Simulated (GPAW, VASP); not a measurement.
A VASP calculation is set up with these files.

File KPOINTS:
```
Automatic mesh
0
gamma
 5 5 3
```

File POSCAR:
```
Zr2SN2
1
    3.6321170000     0.0000000000     0.0000000000
   -1.8160590000     3.1455050000     0.0000000000
    0.0000000000     0.0000000000     6.4600500000
Zr S N
2 1 2
Direct
  0.6666670000   0.3333330000   0.2958400000
  0.3333330000   0.6666670000   0.7041600000
  0.0000000000   0.0000000000   0.0000000000
  0.3333330000   0.6666670000   0.3656700000
  0.6666670000   0.3333330000   0.6343300000
```

### INCAR
```
ALGO = Normal
EDIFF = 1E-6
ENCUT = 400
ISIF = 2
ISMEAR = 0
LASPH = T
LCHARG = F
LDAU = T
LDAUJ = 0 0 0
LDAUL = 2 -1 -1
LDAUTYPE = 2
LDAUU = 4.0 0 0
LMAXMIX = 4
LREAL = F
LWAVE = F
NELM = 100
PREC = Accurate
SIGMA = 0.01
SYSTEM = Zr2SN2
```

POTCAR, in this order: Zr_sv S N (LDA.64 set). Program: vasp_std.

Question: Translate it to GPAW.

Answer: One input that does it (LDA (Perdew-Wang 92)+U, GPAW PAW datasets LDA (gpaw-data 1.0.1)):
```
from ase import Atoms
from ase.units import GPa
from gpaw import GPAW, PW, FermiDirac

atoms = Atoms(['Zr', 'Zr', 'S', 'N', 'N'],
              cell=[[3.632117, 0.000000, 0.000000],
                    [-1.816059, 3.145505, 0.000000],
                    [0.000000, 0.000000, 6.460050]],
              scaled_positions=[[0.666667, 0.333333, 0.295840],
                                [0.333333, 0.666667, 0.704160],
                                [0.000000, 0.000000, 0.000000],
                                [0.333333, 0.666667, 0.365670],
                                [0.666667, 0.333333, 0.634330]],
              pbc=True)

calc = GPAW(mode=PW(900),
            xc='LDA',
            setups={'Zr': ':d,4.0'},
            kpts=(5, 5, 3),
            occupations=FermiDirac(0.0),
            nbands=-4,
            convergence={'bands': -2},
            symmetry={'symmorphic': False, 'tolerance': 0.0005},
            maxiter=120,
            txt='-')

atoms.calc = calc

energy = atoms.get_potential_energy()
print('Energy (eV):', round(energy, 6))
forces = atoms.get_forces()
print('Forces (eV/Ang):')
print(forces.round(5))
stress = atoms.get_stress()
print('Stress (GPa, Voigt):', (stress / GPa).round(4))
```
Both are inputs of real runs that ended normally. What can't carry over is the choice of potentials or basis and its cut-off, and each code's defaults.

Fixed occupations appear in VASP as a very narrow Gaussian smearing.

VASP's LDA is the Perdew-Zunger fit; the other code's may be Perdew-Wang, which differs slightly.

The structure comes from a computed database's Zr2SN2 entry (P-3m1); how it stands against other phases isn't given here. The cell was not relaxed at this level, and it may have been scaled.
